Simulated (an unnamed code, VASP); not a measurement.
**Cross-check of Te2Pt between VASP and the unnamed code**

One calculation is typed for both programs; each brings its own data sets. How far apart do they land? The cell is taken from a series of runs on this material, whose earlier steps may have relaxed, scaled, displaced or heated it; both programs get it as it stands.

Main program and level: unnamed code; plane waves, with VASP 6.6.1 beside it; LDA.

**1. Starting point**

The cell holds 3 atoms: 1 Pt and 2 Te. Its edges and angles: a = 3.937 Å, b = 3.997 Å, c = 30.424 Å, α = 90.0°, β = 90.0°, γ = 119.5°. Vacuum lies along c.

Structure file:

```cif
data_structure
_symmetry_space_group_name_H-M 'P 1'
_symmetry_Int_Tables_number 1
_cell_length_a 3.9375
_cell_length_b 3.9967
_cell_length_c 30.4240
_cell_angle_alpha 90.000
_cell_angle_beta 90.000
_cell_angle_gamma 119.511
_cell_volume 416.67
loop_
_atom_site_label
_atom_site_type_symbol
_atom_site_fract_x
_atom_site_fract_y
_atom_site_fract_z
_atom_site_occupancy
Pt1 Pt 0.00000 0.00000 0.32869 1
Te2 Te 0.33136 0.66273 0.37315 1
Te3 Te 0.66864 0.33727 0.28422 1
```

**2. VASP: zone-centre phonons, LDA, pair 1**

Second derivatives magnify differences that forces hide, and they need a tight electronic threshold.

Lines of VASP's logs that name or quote its potential files are left out.

INCAR

```
SYSTEM = Te2Pt
PREC = Accurate
ENCUT = 500
EDIFF = 1E-08
NELM = 120
ISMEAR = 0
SIGMA = 0.01
LREAL = .FALSE.
ALGO = Normal
GGA = PW92
NBANDS = 17
LASPH = .TRUE.
LORBIT = 11
LWAVE = .FALSE.
LCHARG = .FALSE.
ISIF = 2
IBRION = 8
GGA_COMPAT = .FALSE.
EFERMI = MIDGAP
NELMDL = -8
KPAR = 2
```

POSCAR

```
Te2Pt
1.0
    3.9374991884      0.0000000000      0.0000000000
   -1.9687495942      3.4781738110      0.0000000000
    0.0000000000      0.0000000000     30.4240000000
Pt Te
1 2
Direct
    0.0000000000      0.0000000000      0.3286878780
    0.3313633016      0.6627266031      0.3731542178
    0.6686366984      0.3372733969      0.2842215382
```

KPOINTS

```
Automatic mesh
0
Gamma
9 9 1
0 0 0
```

The projector-augmented-wave data sets are Pt and Te (LDA family, release 64).

On the command line:

```console
$ mpirun -np 2 vasp_std
```

Numbers of over 12 decimals in the logs are rounded to 6 here.

The log of the run:

```text
[banner, memory and clock lines left out]
running    2 mpi-ranks, on    1 nodes
 distrk:  each k-point on    1 cores,    2 groups
 distr:  one band on    1 cores,    1 groups

 POSCAR found type information on POSCAR PtTe
 POSCAR found :  2 types and       3 ions
|                                                                             |
|               ----> ADVICE to this user running VASP <----                  |
|                                                                             |
|     You enforced a specific xc type in the INCAR file but a different       |
|     [... a line on the potential file left out ...]
|     I HOPE YOU KNOW WHAT YOU ARE DOING!                                     |
|                                                                             |

 LDA part: xc-table for (Slater(with rela. corr.)+PW92), standard interpolation
 POSCAR, INCAR and KPOINTS ok, starting setup
 FFT: planning ... GRIDC
 FFT: planning ... GRID_SOFT
 FFT: planning ... GRID
 WAVECAR not read
 entering main loop
       N       E                     dE             d eps       ncg     rms          rms(c)
DAV:   1     0.164230372711E+03    0.16423E+03   -0.62656E+03   850   0.852E+02
DAV:   2     0.268570148168E+01   -0.16154E+03   -0.15377E+03  1416   0.145E+02
DAV:   3    -0.161852086978E+02   -0.18871E+02   -0.18718E+02  1101   0.632E+01
DAV:   4    -0.165223008505E+02   -0.33709E+00   -0.33677E+00  1261   0.101E+01
DAV:   5    -0.165263909962E+02   -0.40901E-02   -0.40900E-02  1374   0.110E+00
DAV:   6    -0.165264562404E+02   -0.65244E-04   -0.65244E-04  1301   0.955E-02
DAV:   7    -0.165264583121E+02   -0.20717E-05   -0.20717E-05  1369   0.155E-02
DAV:   8    -0.165264583789E+02   -0.66810E-07   -0.66767E-07  1311   0.195E-03    0.126E+01
DAV:   9    -0.161122955442E+02    0.41416E+00   -0.26120E+00   891   0.138E+01    0.770E+00
DAV:  10    -0.160273015620E+02    0.84994E-01   -0.10449E+00  1005   0.936E+00    0.298E+00
DAV:  11    -0.159485791744E+02    0.78722E-01   -0.16117E-01  1085   0.384E+00    0.711E-01
DAV:  12    -0.159459252220E+02    0.26540E-02   -0.42995E-02  1066   0.150E+00    0.294E-01
DAV:  13    -0.159459204153E+02    0.48067E-05   -0.18230E-03  1145   0.311E-01    0.279E-01
DAV:  14    -0.159460146002E+02   -0.94185E-04   -0.10841E-04  1062   0.664E-02    0.103E-01
[...]
DAV:  25    -0.159461988581E+02   -0.49845E-06   -0.19227E-08   907   0.835E-04    0.585E-04
DAV:  26    -0.159461990000E+02   -0.14185E-06   -0.18985E-09   980   0.401E-04    0.332E-04
DAV:  27    -0.159461991789E+02   -0.17887E-06   -0.11894E-09   855   0.194E-04    0.564E-05
DAV:  28    -0.159461993250E+02   -0.14612E-06   -0.65213E-10   892   0.980E-05    0.326E-04
DAV:  29    -0.159461993582E+02   -0.33190E-07    0.13274E-10   907   0.449E-05    0.130E-04
DAV:  30    -0.159461993891E+02   -0.30869E-07    0.28990E-10   830   0.415E-05    0.448E-05
DAV:  31    -0.159461994018E+02   -0.12772E-07    0.33739E-10   830   0.325E-05    0.279E-05
DAV:  32    -0.159461994080E+02   -0.61837E-08    0.34486E-10   803   0.177E-05
   1 F= -.15946199E+02 E0= -.15946199E+02  d E =0.000000E+00
 Linear response reoptimize wavefunctions to high precision
DAV:   1    -0.159461994102E+02   -0.21457E-08    0.35600E-10   811   0.665E-06
DAV:   2    -0.159461994102E+02   -0.61846E-10    0.36390E-10   814   0.202E-06
 Linear response DOF=           6
 Linear response progress:
  Degree of freedom:   1/  6
       N       E                     dE             d eps       ncg     rms          rms(c)
RMM:   1    -0.256716423127E+00   -0.25672E+00   -0.25521E-01  1548   0.331E+00
RMM:   2    -0.251520054656E+00    0.51964E-02   -0.68358E-03  1292   0.491E-01    0.187E-01
RMM:   3    -0.251455952360E+00    0.64102E-04   -0.34356E-04  1307   0.118E-01    0.112E-01
RMM:   4    -0.251940152442E+00   -0.48420E-03   -0.56348E-04  1356   0.130E-01    0.186E-02
RMM:   5    -0.251888602540E+00    0.51550E-04   -0.35765E-05  1364   0.370E-02    0.817E-03
RMM:   6    -0.251888664922E+00   -0.62383E-07   -0.43569E-06  1421   0.115E-02    0.215E-03
RMM:   7    -0.251877360996E+00    0.11304E-04   -0.58150E-07  1458   0.413E-03    0.156E-03
RMM:   8    -0.251870211084E+00    0.71499E-05   -0.90343E-08  1449   0.157E-03    0.535E-04
RMM:   9    -0.251866397548E+00    0.38135E-05   -0.20727E-08  1483   0.902E-04    0.243E-04
RMM:  10    -0.251867009527E+00   -0.61198E-06   -0.18871E-08  1455   0.470E-04    0.465E-05
RMM:  11    -0.251867407365E+00   -0.39784E-06   -0.29863E-08  1536   0.114E-04    0.118E-05
RMM:  12    -0.251867535477E+00   -0.12811E-06    0.68785E-11  1511   0.227E-05    0.452E-06
RMM:  13    -0.251867555662E+00   -0.20185E-07   -0.81579E-09  1550   0.142E-05    0.298E-06
RMM:  14    -0.251867537165E+00    0.18497E-07   -0.48809E-09  1462   0.731E-06    0.137E-06
RMM:  15    -0.251867528681E+00    0.84843E-08    0.92574E-10  1320   0.581E-06    0.357E-07
 first order change of Fermi-energy   0.19465E-02
 force on displaced ion       1 direction 1 : -13.470   0.000   0.000
 Linear response progress:
  Degree of freedom:   2/  6
       N       E                     dE             d eps       ncg     rms          rms(c)
RMM:   1    -0.256598688842E+00   -0.25660E+00   -0.25162E-01  1573   0.330E+00
RMM:   2    -0.251673942592E+00    0.49247E-02   -0.67005E-03  1291   0.488E-01    0.186E-01
[...]
RMM:  13    -0.252001241683E+00   -0.43342E-12   -0.15067E-08  1574   0.235E-05    0.586E-06
 first order change of Fermi-energy   0.33205E-02
 force on displaced ion       1 direction 2 :   0.000 -13.040   0.255
 Linear response progress:
  Degree of freedom:   3/  6
       N       E                     dE             d eps       ncg     rms          rms(c)
RMM:   1    -0.288422946299E+00   -0.28842E+00   -0.25301E-01  1604   0.331E+00
RMM:   2    -0.283123894028E+00    0.52991E-02   -0.68459E-03  1324   0.516E-01    0.197E-01
RMM:   3    -0.282998518294E+00    0.12538E-03   -0.43679E-04  1305   0.134E-01    0.110E-01
RMM:   4    -0.283396054399E+00   -0.39754E-03   -0.60008E-04  1433   0.130E-01    0.237E-02
RMM:   5    -0.283433414315E+00   -0.37360E-04   -0.17940E-05  1481   0.271E-02    0.146E-02
RMM:   6    -0.283423625554E+00    0.97888E-05   -0.12490E-05  1455   0.186E-02    0.310E-03
RMM:   7    -0.283412223372E+00    0.11402E-04   -0.52542E-07  1514   0.406E-03    0.156E-03
RMM:   8    -0.283401555059E+00    0.10668E-04   -0.76072E-08  1504   0.152E-03    0.443E-04
RMM:   9    -0.283399494897E+00    0.20602E-05   -0.22883E-08  1532   0.440E-04    0.228E-04
RMM:  10    -0.283400159838E+00   -0.66494E-06   -0.19436E-08  1509   0.326E-04    0.103E-04
RMM:  11    -0.283399609422E+00    0.55042E-06   -0.71863E-09  1536   0.213E-04    0.902E-05
RMM:  12    -0.283399591212E+00    0.18210E-07   -0.55582E-08  1527   0.217E-04    0.330E-05
RMM:  13    -0.283399801828E+00   -0.21062E-06    0.28148E-08  1577   0.862E-05    0.160E-05
RMM:  14    -0.283399779950E+00    0.21877E-07   -0.29270E-08  1609   0.632E-05    0.111E-05
RMM:  15    -0.283399733348E+00    0.46602E-07    0.10884E-07  1635   0.547E-05    0.797E-06
RMM:  16    -0.283399733853E+00   -0.50523E-09   -0.76308E-08  1612   0.302E-05    0.553E-06
 first order change of Fermi-energy   0.98094E-03
 force on displaced ion       1 direction 3 :   0.000   0.254 -13.711
 Linear response progress:
  Degree of freedom:   4/  6
       N       E                     dE             d eps       ncg     rms          rms(c)
RMM:   1    -0.432163762418E-01   -0.43216E-01    0.34743E-02  3447   0.109E+00
RMM:   2    -0.426869567422E-01    0.52942E-03   -0.20909E-03  2323   0.237E-01    0.900E-02
RMM:   3    -0.426229863155E-01    0.63970E-04   -0.11859E-04  2328   0.622E-02    0.575E-02
RMM:   4    -0.425513531510E-01    0.71633E-04   -0.26941E-05  2398   0.296E-02    0.878E-03
RMM:   5    -0.425412045865E-01    0.10149E-04   -0.14057E-06  2468   0.727E-03    0.409E-03
RMM:   6    -0.425359989165E-01    0.52057E-05   -0.22637E-07  2489   0.255E-03    0.147E-03
RMM:   7    -0.425353429310E-01    0.65599E-06    0.50595E-08  2505   0.752E-04    0.627E-04
RMM:   8    -0.425351489195E-01    0.19401E-06    0.32230E-08  2507   0.354E-04    0.246E-04
RMM:   9    -0.425350430289E-01    0.10589E-06    0.77922E-08  2520   0.131E-04    0.481E-05
RMM:  10    -0.425350277120E-01    0.15317E-07    0.12797E-08  2539   0.543E-05    0.846E-06
RMM:  11    -0.425350296197E-01   -0.19077E-08   -0.13517E-08  2569   0.170E-05    0.364E-06
 first order change of Fermi-energy  -0.12916E-02
 force on displaced ion       2 direction 1 :  -7.599  -0.000  -0.001
 Linear response progress:
  Degree of freedom:   5/  6
       N       E                     dE             d eps       ncg     rms          rms(c)
RMM:   1    -0.436449476356E-01   -0.43645E-01    0.35185E-02  2108   0.109E+00
RMM:   2    -0.430343653965E-01    0.61058E-03   -0.20945E-03  1414   0.240E-01    0.905E-02
RMM:   3    -0.429687394970E-01    0.65626E-04   -0.12214E-04  1408   0.638E-02    0.583E-02
RMM:   4    -0.428985993234E-01    0.70140E-04   -0.27304E-05  1458   0.297E-02    0.965E-03
RMM:   5    -0.428877450211E-01    0.10854E-04   -0.16840E-06  1510   0.744E-03    0.426E-03
RMM:   6    -0.428830432220E-01    0.47018E-05   -0.16898E-07  1512   0.254E-03    0.195E-03
RMM:   7    -0.428815216420E-01    0.15216E-05   -0.51601E-08  1525   0.974E-04    0.895E-04
RMM:   8    -0.428813407222E-01    0.18092E-06   -0.24041E-08  1527   0.485E-04    0.261E-04
RMM:   9    -0.428812413645E-01    0.99358E-07    0.17655E-08  1553   0.138E-04    0.571E-05
RMM:  10    -0.428812231701E-01    0.18194E-07    0.12497E-08  1543   0.573E-05    0.169E-05
RMM:  11    -0.428812299136E-01   -0.67434E-08   -0.12357E-09  1548   0.277E-05    0.515E-06
 first order change of Fermi-energy  -0.44573E+00
 force on displaced ion       2 direction 2 :  -0.000  -7.356   0.088
 Linear response progress:
  Degree of freedom:   6/  6
       N       E                     dE             d eps       ncg     rms          rms(c)
RMM:   1    -0.768696213286E-01   -0.76870E-01    0.29813E-02  1994   0.107E+00
RMM:   2    -0.758623490787E-01    0.10073E-02   -0.17800E-03  1392   0.232E-01    0.155E-01
RMM:   3    -0.756951315799E-01    0.16722E-03   -0.15529E-04  1451   0.648E-02    0.106E-01
RMM:   4    -0.755546453376E-01    0.14049E-03   -0.99179E-05  1531   0.455E-02    0.175E-02
RMM:   5    -0.755584549071E-01   -0.38096E-05   -0.55384E-06  1511   0.130E-02    0.115E-02
RMM:   6    -0.755692157311E-01   -0.10761E-04   -0.21880E-06  1516   0.684E-03    0.401E-03
RMM:   7    -0.755705730285E-01   -0.13573E-05   -0.12318E-07  1523   0.234E-03    0.169E-03
RMM:   8    -0.755711753943E-01   -0.60237E-06   -0.17646E-07  1525   0.148E-03    0.130E-03
RMM:   9    -0.755731128606E-01   -0.19375E-05   -0.76026E-08  1504   0.741E-04    0.491E-04
RMM:  10    -0.755747452268E-01   -0.16324E-05    0.19512E-09  1534   0.417E-04    0.442E-04
RMM:  11    -0.755766628409E-01   -0.19176E-05   -0.33425E-08  1526   0.461E-04    0.125E-04
RMM:  12    -0.755784612329E-01   -0.17984E-05    0.13802E-07  1588   0.377E-04    0.288E-04
RMM:  13    -0.755789742949E-01   -0.51306E-06   -0.29246E-08  1614   0.219E-04    0.579E-05
RMM:  14    -0.755791638053E-01   -0.18951E-06    0.11961E-07  1596   0.714E-05    0.395E-05
RMM:  15    -0.755791959092E-01   -0.32104E-07   -0.37265E-08  1674   0.121E-04    0.539E-05
RMM:  16    -0.755792106803E-01   -0.14771E-07   -0.11872E-07  1624   0.370E-05    0.468E-05
RMM:  17    -0.755792587123E-01   -0.48032E-07    0.57992E-09  1649   0.403E-05    0.809E-06
RMM:  18    -0.755792693891E-01   -0.10677E-07   -0.16368E-08  1590   0.205E-05    0.134E-05
RMM:  19    -0.755792737566E-01   -0.43674E-08   -0.50335E-09  1456   0.125E-05    0.847E-06
 first order change of Fermi-energy   0.31905E+00
 force on displaced ion       2 direction 3 :  -0.000   0.086  -9.320
 Linear response finished
```

Parts of OUTCAR (step 2):

```text
ion  position               nearest neighbor table
   1  0.000  0.000  0.329-   3 2.66   2 2.66   3 2.66   2 2.66   3 2.67   2 2.67
   2  0.331  0.663  0.373-   1 2.66   1 2.66   1 2.67   3 3.53   3 3.53   3 3.58
   3  0.669  0.337  0.284-   1 2.66   1 2.66   1 2.67   2 3.53   2 3.53   2 3.58

  LATTYP: Found a base centered orthorhombic cell.
 ALAT       =     3.9374991884
 B/A-ratio  =     1.7666918237
 C/A-ratio  =     7.7267317514

 Subroutine GETGRP returns: Found  4 space group operations
 (whereof  2 operations were pure point group operations)

The static configuration has the point symmetry C_1h.
 The point group associated with its full space group is C_2h.

 Found     25 irreducible k-points:

   k-points           NKPTS =     25   k-points in BZ     NKDIM =     25   number of bands    NBANDS=     17

   dimension x,y,z NGX =    30 NGY =   30 NGZ =  224
   dimension x,y,z NGXF=    60 NGYF=   60 NGZF=  448

   ENCUT  =  500.0 eV  36.75 Ry    6.06 a.u.   7.18  7.29 55.47*2*pi/ulx,y,z

   NELECT =      22.0000    total number of electrons

 k-points in reciprocal lattice and weights: Automatic mesh
   0.00000000  0.00000000  0.00000000       0.012
   0.11111111  0.00000000  0.00000000       0.049
   0.22222222 -0.00000000  0.00000000       0.049
   0.33333333  0.00000000  0.00000000       0.049
   0.44444444 -0.00000000  0.00000000       0.049
   0.00000000  0.11111111  0.00000000       0.025
   0.11111111  0.11111111  0.00000000       0.049
   0.22222222  0.11111111  0.00000000       0.049
   0.33333333  0.11111111  0.00000000       0.049
[...]
0.00000000  0.44444444  0.00000000       0.025
   0.11111111  0.44444444  0.00000000       0.025

 average (electrostatic) potential at core
       1 -77.2685       2 -98.0027       3 -98.0027

  Total       -0.2584159     -1.1165852      0.0550169      0.0000000     -0.0009504      0.0000000
  in kB       -0.9936691     -4.2935288      0.2115526      0.0000000     -0.0036543      0.0000000
  external PRESSURE =      -1.6918818 kB  Pullay stress =       0.0000000 kB

  energy-cutoff  :      500.00
  volume of cell :      416.67
      direct lattice vectors                 reciprocal lattice vectors
     3.937499188  0.000000000  0.000000000     0.253968306  0.143753598  0.000000000
    -1.968749594  3.478173811  0.000000000     0.000000000  0.287507196  0.000000000
     0.000000000  0.000000000 30.424000000     0.000000000  0.000000000  0.032868788

 POSITION                                       TOTAL-FORCE (eV/Angst)
 -----------------------------------------------------------------------------------
      0.00000      0.00000     10.00000         0.000000      0.000000      0.000000
      0.00000      2.30508     11.35284         0.000000     -0.000398      0.025990
      1.96875      1.17310      8.64716         0.000000      0.000398     -0.025990
 -----------------------------------------------------------------------------------
    total drift:                               -0.000000     -0.000000     -0.000001

 Eigenvectors and eigenvalues of the dynamical matrix
 ----------------------------------------------------

   1 f  =    5.522142 THz    34.696641 2PiTHz  184.198825 cm-1    22.837733 meV
             X         Y         Z           dx          dy          dz
      0.000000  0.000000 10.000000     0.000000    0.240086   -0.713563
      0.000000  2.305078 11.352844    -0.000000   -0.148431    0.441091
      1.968750  1.173095  8.647156    -0.000000   -0.148431    0.441091

   2 f  =    5.455710 THz    34.279236 2PiTHz  181.982895 cm-1    22.562993 meV
             X         Y         Z           dx          dy          dz
      0.000000  0.000000 10.000000    -0.752964    0.000000    0.000000
      0.000000  2.305078 11.352844     0.465320   -0.000000   -0.000000
      1.968750  1.173095  8.647156     0.465320   -0.000000   -0.000000

   3 f  =    5.351844 THz    33.626625 2PiTHz  178.518286 cm-1    22.133437 meV
             X         Y         Z           dx          dy          dz
      0.000000  0.000000 10.000000     0.000000    0.713445    0.240028
      0.000000  2.305078 11.352844    -0.000000   -0.441187   -0.148478
      1.968750  1.173095  8.647156    -0.000000   -0.441187   -0.148478

   4 f  =    4.751469 THz    29.854358 2PiTHz  158.491933 cm-1    19.650486 meV
             X         Y         Z           dx          dy          dz
      0.000000  0.000000 10.000000    -0.000000   -0.000000    0.000000
      0.000000  2.305078 11.352844     0.000000   -0.009618    0.707041
      1.968750  1.173095  8.647156    -0.000000    0.009618   -0.707041

   5 f  =    4.027522 THz    25.305664 2PiTHz  134.343658 cm-1    16.656483 meV
             X         Y         Z           dx          dy          dz
      0.000000  0.000000 10.000000     0.000000   -0.000000   -0.000000
      0.000000  2.305078 11.352844    -0.707107   -0.000000    0.000000
      1.968750  1.173095  8.647156     0.707107    0.000000   -0.000000

   6 f  =    3.960075 THz    24.881884 2PiTHz  132.093876 cm-1    16.377546 meV
             X         Y         Z           dx          dy          dz
      0.000000  0.000000 10.000000     0.000000   -0.000000   -0.000000
      0.000000  2.305078 11.352844     0.000000   -0.707041   -0.009618
      1.968750  1.173095  8.647156    -0.000000    0.707041    0.009618

   7 f/i=    0.000241 THz     0.001515 2PiTHz    0.008045 cm-1     0.000997 meV
             X         Y         Z           dx          dy          dz
      0.000000  0.000000 10.000000    -0.000000   -0.439256    0.490166
      0.000000  2.305078 11.352844    -0.000000   -0.355254    0.396473
      1.968750  1.173095  8.647156    -0.000000   -0.355254    0.396473

   8 f/i=    0.000833 THz     0.005232 2PiTHz    0.027776 cm-1     0.003444 meV
             X         Y         Z           dx          dy          dz
      0.000000  0.000000 10.000000     0.000000    0.490316    0.439263
      0.000000  2.305078 11.352844     0.000000    0.396380    0.355249
      1.968750  1.173095  8.647156     0.000000    0.396380    0.355249

   9 f/i=    0.001083 THz     0.006802 2PiTHz    0.036112 cm-1     0.004477 meV
             X         Y         Z           dx          dy          dz
      0.000000  0.000000 10.000000     0.658061   -0.000000   -0.000000
      0.000000  2.305078 11.352844     0.532426   -0.000000   -0.000000
      1.968750  1.173095  8.647156     0.532426   -0.000000   -0.000000

 ELASTIC MODULI CONTR FROM IONIC RELAXATION (kBar)
 Direction    XX          YY          ZZ          XY          YZ          ZX
 --------------------------------------------------------------------------------
 XX        -136.0448    -74.2527   -131.1323     -0.0000     62.1105      0.0000
 YY         -74.2527   -124.1739   -128.5326     -0.0000    -53.0668      0.0000
 ZZ        -131.1323   -128.5326   -165.1860     -0.0000      0.6462      0.0000
 XY          -0.0000     -0.0000     -0.0000    -33.8177      0.0000     59.9078
 YZ          62.1105    -53.0668      0.6462      0.0000   -118.7738     -0.0000
 ZX           0.0000      0.0000      0.0000     59.9078     -0.0000   -106.1263
 --------------------------------------------------------------------------------
```

[end of part 1 of 2]

[Lines on the potential files, build, host, timing and source positions are cut from VASP's logs without a mark.]

[Logs are printed without paths, hosts, clocks, repeated set-up lines and the standing remarks that a program may print on its own settings, such as how far it seeks lower states.]

[Hosts, paths, dates, database ids (printed as entryN), source tags and the programs' standing remarks are cut or masked in the printed files.]

[VASP runs that did not converge can be left out without a line of their own.]
